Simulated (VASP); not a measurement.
# Settings for In₈C: nudged elastic band

In₈C, defect, 9 atoms in the cell. PBE, nudged elastic band; PAW potentials In_d, C (PBE set). VASP 6.6.1.

Wanted: barrier within 0.02 eV.

Path: an interstitial C atom hops to the next site of its kind; Moving images: 1.

The series start from Cutoff ENCUT (eV): 400; k mesh: 4 × 4 × 4; SCF threshold EDIFF (eV): 1e-5; PREC: Normal; LREAL: no. Each series keeps the choices made before it, and each single choice may use up half of a tolerance. Times cover all steps of a run.

## Cutoff ENCUT (eV)

| Cutoff ENCUT (eV) | Barrier (eV) | Time (s) |
|---|---|---|
| 350 | 1.297 | 142 |
| 400 | 1.293 | 230 |
| 450 | 1.292 | 190 |
| 500 | 1.293 | 267 |
| 550 | 1.293 | 279 |
| 600 (reference) | 1.293 | 301 |

## k mesh

| k mesh | Barrier (eV) | Time (s) |
|---|---|---|
| 2 × 2 × 2 | 1.095 | 72 |
| 3 × 3 × 3 | 1.362 | 75 |
| 4 × 4 × 4 | 1.297 | 142 |
| 5 × 5 × 5 (reference) | 1.203 | 175 |

## SCF threshold EDIFF (eV)

| SCF threshold EDIFF (eV) | Barrier (eV) | Time (s) |
|---|---|---|
| 0.001 | 1.210 | 141 |
| 0.0001 | 1.204 | 210 |
| 1e-5 | 1.203 | 175 |
| 1e-6 (reference) | 1.203 | 244 |

## PREC

| PREC | Barrier (eV) | Time (s) |
|---|---|---|
| Normal | 1.210 | 141 |
| Accurate | 1.212 | 269 |

## LREAL

| LREAL | Barrier (eV) | Time (s) |
|---|---|---|
| no | 1.210 | 141 |
| Auto | 1.216 | 233 |

## Question

The rows run from the loosest to the tightest (no order: PREC, LREAL). For each series: choose the loosest value from which every tighter one stays within half of the tolerance; where there is no order, keep the first row unless others stay within half of the tolerance and take at least 30 % less time, and then take the fastest.

## Answer

- Cutoff ENCUT (eV): 350
- k mesh: 5 × 5 × 5, the tightest run, since the next looser one is off by more than half of the tolerance (convergence isn't shown beyond it)
- SCF threshold EDIFF (eV): 0.001
- PREC: Normal
- LREAL: no

## All choices together

| Input | Barrier (eV) | Time (s) |
|---|---|---|
| chosen settings | 1.210 | 141 |
| reference settings throughout | 1.198 | 494 |

The chosen settings stay within the tolerance of the reference run, but the reference itself isn't shown to be converged in: k mesh.

## The input

INCAR.step1:
```
ALGO     = Normal         # electronic algorithm
EDIFF    = 0.001          # SCF threshold, eV
EDIFFG   = -0.02          # ionic threshold
ENCUT    = 350            # plane-wave cutoff, eV
IBRION   = 2              # ionic algorithm
ISIF     = 2              # what is computed and relaxed
ISMEAR   = 1              # smearing method
KPAR     = 8            
LASPH    = T              # aspherical terms in the spheres
LCHARG   = F              # write CHGCAR
LREAL    = F              # projectors in reciprocal space
LWAVE    = F              # write WAVECAR
NELM     = 100            # most SCF steps
NSW      = 100            # ionic steps
POTIM    = 0.5            # step
PREC     = Normal         # precision mode
SIGMA    = 0.1            # smearing width, eV
```

INCAR.step3, as INCAR.step1 but for:
```
- EDIFFG = -0.02
- IBRION = 2
- ISIF = 2
- POTIM = 0.5
+ EDIFFG = -0.05
+ IBRION = 1
+ IMAGES = 1
+ POTIM = 0.3
+ SPRING = -5
```

KPOINTS:
```
Automatic mesh
0
Gamma
  5 5 5
  0 0 0
```

00/POSCAR:
```
In8C
1.0
   -3.2509400000      3.2509400000      4.9474000000
    3.2509400000     -3.2509400000      4.9474000000
    3.2509400000      3.2509400000     -4.9474000000
In C
8 1
Direct
    0.0004206316      0.0004206316      0.0000000000
    0.9890921899      0.9890921899      0.4781843797
    0.9890921899      0.5109078101      0.0000000000
    1.0000000000      0.5000000000      0.5000000000
    0.5109078101      0.9890921899      0.0000000000
    0.5000000000      0.0000000000      0.5000000000
    0.4995793684      0.4995793684      0.0000000000
    0.5109078101      0.5109078101      0.5218156203
    0.2500000000      0.2500000000      0.0000000000
```

01/POSCAR:
```
In8C
1.0
   -3.2509400000      3.2509400000      4.9474000000
    3.2509400000     -3.2509400000      4.9474000000
    3.2509400000      3.2509400000     -4.9474000000
In C
8 1
Direct
   -0.0300079651     -0.0011601366     -0.0288474330
    0.9701433335      0.9898678727      0.4600112063
    0.9701433324      0.5101321273     -0.0197245404
    0.9751015183      0.5011981450      0.4739029791
    0.4735395682      0.9420618434     -0.0843985884
    0.4727048552     -0.0011985181      0.4739030211
    0.4723127260      0.5011605099     -0.0288474330
    0.4735395698      0.5579381566      0.5314777264
    0.4725230618      0.2499999999      0.2225230619
```

02/POSCAR:
```
In8C
1.0
   -3.2509400000      3.2509400000      4.9474000000
    3.2509400000     -3.2509400000      4.9474000000
    3.2509400000      3.2509400000     -4.9474000000
In C
8 1
Direct
   -0.0555555556      0.0000000000     -0.0555555556
    0.9553096229      0.9891348215      0.4444444444
    0.9553096229      0.5108651785     -0.0338251986
    0.9439761928      0.4995317484      0.4444444444
    0.4335792659      0.9891348215     -0.0772859126
    0.4449126961      0.0004682516      0.4444444444
    0.4444444444      0.5000000000     -0.0555555556
    0.4335792659      0.5108651785      0.4444444444
    0.6944444444      0.2500000000      0.4444444444
```

POSCAR.step1:
```
In8C
1.0
   -3.2509400000      3.2509400000      4.9474000000
    3.2509400000     -3.2509400000      4.9474000000
    3.2509400000      3.2509400000     -4.9474000000
In C
8 1
Direct
    0.0000000000      0.0000000000      0.0000000000
    0.0000000000      0.0000000000      0.5000000000
    0.0000000000      0.5000000000      0.0000000000
    0.0000000000      0.5000000000      0.5000000000
    0.5000000000      0.0000000000      0.0000000000
    0.5000000000      0.0000000000      0.5000000000
    0.5000000000      0.5000000000      0.0000000000
    0.5000000000      0.5000000000      0.5000000000
    0.2500000000      0.2500000000      0.0000000000
```

POSCAR.step2:
```
In8C
1.0
   -3.2509400000      3.2509400000      4.9474000000
    3.2509400000     -3.2509400000      4.9474000000
    3.2509400000      3.2509400000     -4.9474000000
In C
8 1
Direct
    0.0000000000      0.0000000000      0.0000000000
    0.0000000000      0.0000000000      0.5000000000
    0.0000000000      0.5000000000      0.0000000000
    0.0000000000      0.5000000000      0.5000000000
    0.5000000000      0.0000000000      0.0000000000
    0.5000000000      0.0000000000      0.5000000000
    0.5000000000      0.5000000000      0.0000000000
    0.5000000000      0.5000000000      0.5000000000
   -0.2500000000      0.2500000000     -0.5000000000
```

Commands (each step's output is kept before the next begins):
```
cat potpaw_PBE.64/In_d/POTCAR potpaw_PBE.64/C/POTCAR > POTCAR
cp INCAR.step1 INCAR
cp POSCAR.step1 POSCAR
mpirun -np 8 vasp_std > vasp.out
cp POSCAR.step2 POSCAR
mpirun -np 8 vasp_std > vasp.out
# 00 and 02 hold the relaxed ends; the images between are interpolated (pair-distance (IDPP))
cp INCAR.step3 INCAR
mpirun -np 8 vasp_std > vasp.out
```

Limits: the cell holds 9 atoms, so the vacancy or interstitial meets its own images and the barrier isn't that of a lone defect; the middle image stays on the straight, symmetric line between the sites; a way around it wasn't tried; a single image in the middle can't show two humps with a dip between them, and says nothing of the springs.

The chosen input took VASP 6.6.1 141 s on 8 cores (Intel Xeon 6975P-C (Granite Rapids)), a shared host.
